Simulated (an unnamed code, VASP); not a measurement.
**ZnBr2 (rutile type (invented)) in two plane-wave programs**

Wanted: the spread between two codes on one cell, functional and k mesh. The cell is generated by rule, not measured, and may not be a known phase. The cell is taken from a series of runs on this material, whose earlier steps may have relaxed, scaled, displaced or heated it; both programs get it as it stands.

Main program and level: unnamed code; plane waves, with VASP 6.6.1 beside it; PBEsol.

**1. Starting point**

The structure is tetragonal, space group P4_2/mnm (No. 136). Conventional cell: a = 6.378 Å, b = 6.378 Å, c = 3.709 Å, α = 90.00°, β = 90.00°, γ = 90.00°. Nearest to Zn lie 6 Br at 2.52 to 2.80 Å. Nearest to Br lie 3 Zn at 2.52 to 2.80 Å. Farther neighbours and most contacts between anions are not listed.

Structure file:

```xyz
6
Lattice="6.3781 0.0000 0.0000 0.0000 6.3781 0.0000 0.0000 0.0000 3.7092" Properties=species:S:1:pos:R:3 pbc="T T T"
Zn    0.0000    0.0000    0.0000
Zn    3.1891    3.1891    1.8546
Br    1.9795    1.9795    0.0000
Br    4.3986    4.3986    0.0000
Br    5.1686    1.2096    1.8546
Br    1.2096    5.1686    1.8546
```

**2. VASP: relaxation of cell and atoms, PBEsol**

The relaxed volume is the usual yardstick between codes: in a stiff, nearly cubic crystal its relative difference is about their pressure difference at one cell divided by the bulk modulus.

Lines of VASP's logs that name or quote its potential files are left out.

INCAR reads:

```
SYSTEM = ZnBr2
PREC = Accurate
ENCUT = 500
EDIFF = 1E-07
NELM = 120
ISMEAR = 0
SIGMA = 0.01
LREAL = .FALSE.
ALGO = Normal
GGA = PS
NBANDS = 32
LORBIT = 11
LWAVE = .FALSE.
LCHARG = .FALSE.
ISIF = 3
IBRION = 2
NSW = 80
EDIFFG = -0.005
LASPH = .TRUE.
GGA_COMPAT = .FALSE.
NELMIN = 4
EFERMI = MIDGAP
KPAR = 2
```

POSCAR reads:

```
ZnBr2
1.0
    6.3781310000      0.0000000000      0.0000000000
    0.0000000000      6.3781310000      0.0000000000
    0.0000000000      0.0000000000      3.7091890000
Zn Br
2 4
Direct
    0.0000000000      0.0000000000      0.0000000000
    0.5000000784      0.5000000784      0.4999998652
    0.3103578462      0.3103578462      0.0000000000
    0.6896421538      0.6896421538      0.0000000000
    0.8103579246      0.1896422322      0.4999998652
    0.1896422322      0.8103579246      0.4999998652
```

KPOINTS reads:

```
Automatic mesh
0
Gamma
6 6 8
0 0 0
```

Potentials, in the order of the species: Zn and Br (PBE family, release 64).

On the command line:

```bash
$ mpirun -np 2 vasp_std
```

Numbers of over 12 decimals in the logs are rounded to 6 here.

What it wrote:

```text
[banner, memory and clock lines left out]
running    2 mpi-ranks, on    1 nodes
 distrk:  each k-point on    1 cores,    2 groups
 distr:  one band on    1 cores,    1 groups

 POSCAR found type information on POSCAR ZnBr
 POSCAR found :  2 types and       6 ions
|                                                                             |
|               ----> ADVICE to this user running VASP <----                  |
|                                                                             |
|     You enforced a specific xc type in the INCAR file but a different       |
|     [... a line on the potential file left out ...]
|     I HOPE YOU KNOW WHAT YOU ARE DOING!                                     |
|                                                                             |

 LDA part: xc-table for (Slater+PW92), standard interpolation
 POSCAR, INCAR and KPOINTS ok, starting setup
 FFT: planning ... GRIDC
 FFT: planning ... GRID_SOFT
 FFT: planning ... GRID
 WAVECAR not read
 entering main loop
       N       E                     dE             d eps       ncg     rms          rms(c)
DAV:   1     0.426715884881E+03    0.42672E+03   -0.23082E+04  3200   0.165E+03
DAV:   2     0.351791492850E+02   -0.39154E+03   -0.37871E+03  3632   0.376E+02
DAV:   3    -0.145669105956E+02   -0.49746E+02   -0.49160E+02  3776   0.133E+02
DAV:   4    -0.158699122942E+02   -0.13030E+01   -0.13001E+01  3856   0.237E+01
DAV:   5    -0.158850267513E+02   -0.15114E-01   -0.15112E-01  3872   0.242E+00    0.953E+00
DAV:   6    -0.150846269543E+02    0.80040E+00   -0.16050E+00  4552   0.381E+01    0.693E+00
DAV:   7    -0.150232482851E+02    0.61379E-01   -0.12793E+00  3904   0.669E+00    0.201E+00
DAV:   8    -0.150167559310E+02    0.64924E-02   -0.13864E-01  4120   0.495E+00    0.592E-01
DAV:   9    -0.150148696193E+02    0.18863E-02   -0.25895E-02  4248   0.328E+00    0.125E-01
DAV:  10    -0.150146585720E+02    0.21105E-03   -0.40195E-03  4136   0.997E-01    0.543E-02
DAV:  11    -0.150147334361E+02   -0.74864E-04   -0.59998E-04  3920   0.161E-01    0.427E-02
DAV:  12    -0.150148066427E+02   -0.73207E-04   -0.20799E-04  4664   0.237E-01    0.404E-02
DAV:  13    -0.150147536471E+02    0.52996E-04   -0.20301E-04  4768   0.276E-01    0.994E-03
DAV:  14    -0.150147553642E+02   -0.17172E-05   -0.17438E-05  3672   0.235E-02    0.423E-03
DAV:  15    -0.150147552840E+02    0.80230E-07   -0.73356E-07  3872   0.130E-02
   1 F= -.15014755E+02 E0= -.15014755E+02  d E =-.150148E+02
 curvature:   0.00 expect dE= 0.000E+00 dE for cont linesearch  0.000E+00
 trial: gam= 0.00000 g(F)=  0.523E-04 g(S)=  0.253E-03 ort = 0.000E+00 (trialstep = 0.100E+01)
 search vector abs. value=  0.305E-03
 bond charge predicted
       N       E                     dE             d eps       ncg     rms          rms(c)
DAV:   1    -0.150172908321E+02   -0.25355E-02   -0.44985E-02  4168   0.260E+00    0.338E-01
DAV:   2    -0.150153148490E+02    0.19760E-02   -0.73869E-03  4064   0.147E+00    0.137E-01
DAV:   3    -0.150149963667E+02    0.31848E-03   -0.66786E-04  3800   0.145E-01    0.633E-02
DAV:   4    -0.150149355451E+02    0.60822E-04   -0.53613E-05  3800   0.469E-02    0.262E-02
DAV:   5    -0.150149267862E+02    0.87590E-05   -0.78374E-06  4976   0.349E-02    0.867E-03
DAV:   6    -0.150149270511E+02   -0.26490E-06   -0.64970E-06  3576   0.187E-02    0.363E-03
DAV:   7    -0.150149271323E+02   -0.81252E-07   -0.35165E-07  2800   0.111E-02
   2 F= -.15014927E+02 E0= -.15014927E+02  d E =-.171848E-03
 trial-energy change:   -0.000172  1 .order   -0.000134   -0.000305    0.000037
 step:   0.9332(harm=  0.8920)  dis= 0.00052  next Energy=   -15.014928 (dE=-0.173E-03)
 reached required accuracy - stopping structural energy minimisation
```

Parts of OUTCAR (step 2):

```text
ion  position               nearest neighbor table
   1  0.000  0.000  0.000-   5 2.52   6 2.52   5 2.52   6 2.52   3 2.80   4 2.80
   2  0.500  0.500  0.500-   4 2.52   4 2.52   3 2.52   3 2.52   5 2.80   6 2.80
   3  0.310  0.310  0.000-   2 2.52   2 2.52   1 2.80
   4  0.690  0.690  0.000-   2 2.52   2 2.52   1 2.80
   5  0.810  0.190  0.500-   1 2.52   1 2.52   2 2.80
   6  0.190  0.810  0.500-   1 2.52   1 2.52   2 2.80

  LATTYP: Found a simple tetragonal cell.
 ALAT       =     6.3781310000
 C/A-ratio  =     0.5815479488

 Subroutine GETGRP returns: Found 16 space group operations
 (whereof  8 operations were pure point group operations)

The static configuration has the point symmetry D_2h.
 The point group associated with its full space group is D_4h.

 Found     50 irreducible k-points:

   k-points           NKPTS =     50   k-points in BZ     NKDIM =     50   number of bands    NBANDS=     32

   dimension x,y,z NGX =    48 NGY =   48 NGZ =   28
   dimension x,y,z NGXF=    96 NGYF=   96 NGZF=   56

   ENCUT  =  500.0 eV  36.75 Ry    6.06 a.u.  11.63 11.63  6.76*2*pi/ulx,y,z

   NELECT =      52.0000    total number of electrons

 k-points in reciprocal lattice and weights: Automatic mesh
   0.00000000  0.00000000  0.00000000       0.003
   0.16666667  0.00000000  0.00000000       0.014
   0.33333333  0.00000000  0.00000000       0.014
   0.50000000  0.00000000  0.00000000       0.007
   0.16666667  0.16666667  0.00000000       0.014
   0.33333333  0.16666667  0.00000000       0.028
   0.50000000  0.16666667  0.00000000       0.014
   0.33333333  0.33333333  0.00000000       0.014
   0.50000000  0.33333333  0.00000000       0.014
[...]
0.50000000  0.33333333  0.50000000       0.014
   0.50000000  0.50000000  0.50000000       0.003

 average (electrostatic) potential at core
       1 -37.4826       2 -37.4826       3 -64.0515       4 -64.0515       5 -64.0515
       6 -64.0515

 E-fermi :   1.3903

 k-point     1 :       0.0000    0.0000    0.0000
  band No.  band energies     occupation
    ...
     22       0.1136      2.00000
     23       0.1136      2.00000
     24       0.1817      2.00000
     25       0.1817      2.00000
     26       0.5067      2.00000
     27       2.2740      0.00000
     28       5.0495      0.00000
     29       5.9956      0.00000
     30       5.9956      0.00000
     31       7.1839      0.00000
    ...

 k-point     2 :       0.1667    0.0000    0.0000
  band No.  band energies     occupation
    ...
     22      -0.2088      2.00000
     23       0.1057      2.00000
     24       0.1920      2.00000
     25       0.2112      2.00000
     26       0.3849      2.00000
     27       2.5860      0.00000
     28       4.9802      0.00000
     29       6.0087      0.00000
     30       6.0489      0.00000
     31       7.5945      0.00000
    ...

 k-point     3 :       0.3333    0.0000    0.0000
  band No.  band energies     occupation
    ...
     22      -0.6213      2.00000
     23       0.0738      2.00000
     24       0.0974      2.00000
     25       0.2176      2.00000
     26       0.2442      2.00000
     27       3.2433      0.00000
     28       4.6521      0.00000
     29       6.2469      0.00000
     30       6.2638      0.00000
     31       7.5272      0.00000
    ...

  Total       -0.0188660     -0.0188660     -0.0159904      0.0000000      0.0000000      0.0000000
  in kB       -0.1998503     -0.1998503     -0.1693890      0.0000000      0.0000000      0.0000000
  external PRESSURE =      -0.1896966 kB  Pullay stress =       0.0000000 kB

  energy-cutoff  :      500.00
  volume of cell :      151.25
      direct lattice vectors                 reciprocal lattice vectors
     6.381975912  0.000000000  0.000000000     0.156691284  0.000000000  0.000000000
     0.000000000  6.381975912  0.000000000     0.000000000  0.156691284  0.000000000
     0.000000000  0.000000000  3.713429510     0.000000000  0.000000000  0.269292846

 POSITION                                       TOTAL-FORCE (eV/Angst)
 -----------------------------------------------------------------------------------
      0.00000      0.00000      0.00000         0.000000      0.000000      0.000000
      3.19099      3.19099      1.85671         0.000000      0.000000      0.000000
      1.98013      1.98013      0.00000        -0.000901     -0.000901      0.000000
      4.40184      4.40184      0.00000         0.000901      0.000901      0.000000
      5.17112      1.21085      1.85671        -0.000901      0.000901      0.000000
      1.21085      5.17112      1.85671         0.000901     -0.000901      0.000000
 -----------------------------------------------------------------------------------
    total drift:                               -0.000933     -0.000933      0.000625

  FREE ENERGIE OF THE ION-ELECTRON SYSTEM (eV)
  ---------------------------------------------------
  free  energy   TOTEN  =       -15.0149271323 eV

  energy  without entropy=      -15.0149271323  energy(sigma->0) =      -15.01492713

 reached required accuracy - stopping structural energy minimisation

 total charge
# of ion       s       p       d       tot
------------------------------------------
    1        0.449   0.347   9.821  10.617
    2        0.449   0.347   9.821  10.617
    3        1.607   3.223   0.019   4.849
    4        1.607   3.223   0.019   4.849
    5        1.607   3.223   0.019   4.849
    6        1.607   3.223   0.019   4.849
--------------------------------------------------
tot          7.326  13.585  19.717  40.628

[... 3 further parts left out ...]
```

CONTCAR:

```
ZnBr2
   1.00000000000000
     6.3819759122968556    0.0000000000000000    0.0000000000000000
     0.0000000000000000    6.3819759122968556    0.0000000000000000
     0.0000000000000000    0.0000000000000000    3.7134295104841035
  Zn              Br
     2     4
Direct
     0.0000000000000000    0.0000000000000000    0.0000000000000000
     0.5000000783999994    0.5000000783999994    0.4999998652000031
     0.3102697815990114    0.3102697815990114    0.0000000000000000
     0.6897302184009887    0.6897302184009887    0.0000000000000000
     0.8102698599990107    0.1897302968009880    0.4999998652000031
     0.1897302968009880    0.8102698599990107    0.4999998652000031
```

[end of part 1 of 2]

[Lines on the potential files, build, host, timing and source positions are cut from VASP's logs without a mark.]

[Logs are printed without paths, hosts, clocks, repeated set-up lines and the standing remarks that a program may print on its own settings, such as how far it seeks lower states.]

[Hosts, paths, dates, database ids (printed as entryN), source tags and the programs' standing remarks are cut or masked in the printed files.]

[VASP runs that did not converge can be left out without a line of their own.]
